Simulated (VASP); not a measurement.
Consider the following.

```
CELL_PARAMETERS angstrom
      0.00000     2.71550     2.71550
      2.71550     0.00000     2.71550
      2.71550     2.71550     0.00000
ATOMIC_POSITIONS crystal
  Si 0.98711 0.01289 0.03130
  Si 0.25000 0.25000 0.25000
```

Level of theory: PBE GGA, VASP's PBE PAW potentials (set 64) (plane waves; VASP 6.6.1). Settings: 400 eV cut-off, 6×6×6 Γ-centred mesh, Gaussian smearing of 0.050 eV, potentials Si.

Energy and stress use the plane-wave basis of the starting cell.

Problem. The ions, cell shape and volume are relaxed. Which structure does the run end with?

Solution. 
```
CELL_PARAMETERS angstrom
     -0.00017     2.73474     2.73483
      2.73467    -0.00010     2.73493
      2.73481     2.73489     0.00003
ATOMIC_POSITIONS crystal
  Si 0.99356 0.00645 0.01565
  Si 0.24355 0.25644 0.26565
```
Space group Fd-3m (227), at a tolerance of 0.03 Å.

Problem. How do energy and volume change from the first to the last step?

Solution. The energy (σ→0) changes by -59.2 meV/atom and the volume by +2.2 %, in 12 ionic steps.

The compound is Si in the diamond structure. In the starting cell atoms are displaced from their ideal sites. This run relaxes it. Symmetry was kept, so distortions that lower it aren't found.
